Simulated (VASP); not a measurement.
Output of a VASP run:

### OSZICAR
```
       N       E                     dE             d eps       ncg     rms          rms(c)
DAV:   1    -0.819342676132E+02   -0.81934E+02   -0.37465E-04  4712   0.168E-01    0.132E-01
DAV:   2    -0.819369692534E+02   -0.27016E-02   -0.73741E-03  4792   0.706E-01    0.544E-01
DAV:   3    -0.819345326190E+02    0.24366E-02   -0.61631E-03  4884   0.553E-01    0.231E-01
DAV:   4    -0.819340748251E+02    0.45779E-03   -0.11244E-03  4812   0.226E-01    0.139E-02
DAV:   5    -0.819340839042E+02   -0.90791E-05   -0.48854E-05  4420   0.343E-02    0.118E-02
DAV:   6    -0.819340831738E+02    0.73038E-06   -0.33416E-06  3424   0.154E-02
   1 F= -.81934083E+02 E0= -.81936015E+02  d E =0.579512E-02
```

File OUTCAR:
```
------------------------ aborting loop because EDIFF is reached ----------------------------------------
  FORCE on cell =-STRESS in cart. coord.  units (eV):
  Direction    XX          YY          ZZ          XY          YZ          ZX
  --------------------------------------------------------------------------------------
  Total       -6.2040556     -5.4747869     -1.5648062     -0.4076733     -0.0787611     -0.1761140
  in kB      -23.8703707    -21.0644779     -6.0206590     -1.5685407     -0.3030369     -0.6776061
  external PRESSURE =     -16.9851692 kB  Pullay stress =       0.0000000 kB
  volume of cell :      416.42
      direct lattice vectors                 reciprocal lattice vectors
     4.690483761  0.000000000  0.000000000     0.213197625 -0.190689727  0.000000000
     3.126988838  3.496080284  0.000000000     0.000000000  0.286034621  0.000000000
     0.000000000  0.000000000 25.393821691     0.000000000  0.000000000  0.039379657
 POSITION                                       TOTAL-FORCE (eV/Angst)
 -----------------------------------------------------------------------------------
      2.73927      1.22504      8.13041         0.014741      0.006592      0.017650
      5.08772      2.27530      8.90617         0.004003      0.001790     -0.005997
      7.44640      3.33013      9.64818         0.002080      0.000930     -0.005793
      1.93907      0.86718     10.57911         0.003881      0.001735      0.001094
      4.27372      1.91127     11.43152        -0.001792     -0.000801     -0.001755
      6.64020      2.96959     12.26162        -0.001864     -0.000833     -0.007186
      1.17727      0.52649     13.13220         0.001864      0.000833      0.007186
      3.54375      1.58481     13.96230         0.001792      0.000801      0.001755
      5.87841      2.62890     14.81471        -0.003881     -0.001735     -0.001094
      0.37108      0.16595     15.74565        -0.002080     -0.000930      0.005793
      2.72975      1.22078     16.48765        -0.004003     -0.001790      0.005997
      5.07820      2.27104     17.26341        -0.014741     -0.006592     -0.017650
 -----------------------------------------------------------------------------------
    total drift:                                0.000000      0.000000      0.000000
  FREE ENERGIE OF THE ION-ELECTRON SYSTEM (eV)
  ---------------------------------------------------
  free  energy   TOTEN  =       -81.9340831738 eV

  energy  without entropy=      -81.9398782931  energy(sigma->0) =      -81.93601488

 total charge

# of ion       s       p       d       tot
------------------------------------------
    1        0.368   6.135   7.177  13.680
    2        0.396   6.228   7.072  13.697
    3        0.406   6.271   7.061  13.738
    4        0.407   6.295   7.057  13.759
    5        0.405   6.289   7.061  13.754
    6        0.404   6.288   7.063  13.755
    7        0.404   6.288   7.063  13.755
    8        0.405   6.289   7.061  13.754
    9        0.407   6.295   7.057  13.759
   10        0.406   6.271   7.061  13.738
   11        0.396   6.228   7.072  13.697
   12        0.368   6.135   7.177  13.680
--------------------------------------------------
tot          4.773  75.009  84.983 164.766
```
(Selected blocks of OUTCAR.)

**POSCAR**
```
Rh(210) slab
1
    4.6904837605     0.0000000000     0.0000000000
    3.1269888377     3.4960802843     0.0000000000
    0.0000000000     0.0000000000    25.3938216909
Rh
12
Direct
  0.3504034681   0.3504034681   0.3201726678
  0.6508145083   0.6508145083   0.3507219754
  0.9525323115   0.9525323115   0.3799418324
  0.2480427690   0.2480427690   0.4166018217
  0.5466881421   0.5466881421   0.4501693892
  0.8494052622   0.8494052622   0.4828584889
  0.1505947378   0.1505947378   0.5171415111
  0.4533118579   0.4533118579   0.5498306108
  0.7519572310   0.7519572310   0.5833981783
  0.0474676885   0.0474676885   0.6200581676
  0.3491854917   0.3491854917   0.6492780246
  0.6495965319   0.6495965319   0.6798273322
```

Q: Reconstruct the remaining input files.

A: Several could match; the one computed here: the input of the run itself, PBE GGA, plane waves, VASP's PBE PAW potentials (set 64).

File KPOINTS:
```
Automatic mesh
0
Gamma
8 8 1
0 0 0
```

### INCAR
```
ALGO = Normal
DIPOL = 0.5 0.5 0.5
EDIFF = 1E-6
ENCUT = 400
GGA = PE
IDIPOL = 3
ISMEAR = 1
LASPH = .True.
LCHARG = .False.
LDIPOL = .True.
LMAXMIX = 4
LORBIT = 11
LREAL = .False.
LVHAR = .True.
LWAVE = .False.
NELM = 100
NELMIN = 4
PREC = Normal
SIGMA = 0.1
SYSTEM = Rh(210) slab
```

POTCAR, in this order: Rh_pv (PBE.64 set). Program: vasp_std. Read from the step before: WAVECAR.

The cell is a thin slab with vacuum, built from Rh (fcc): (210) face.
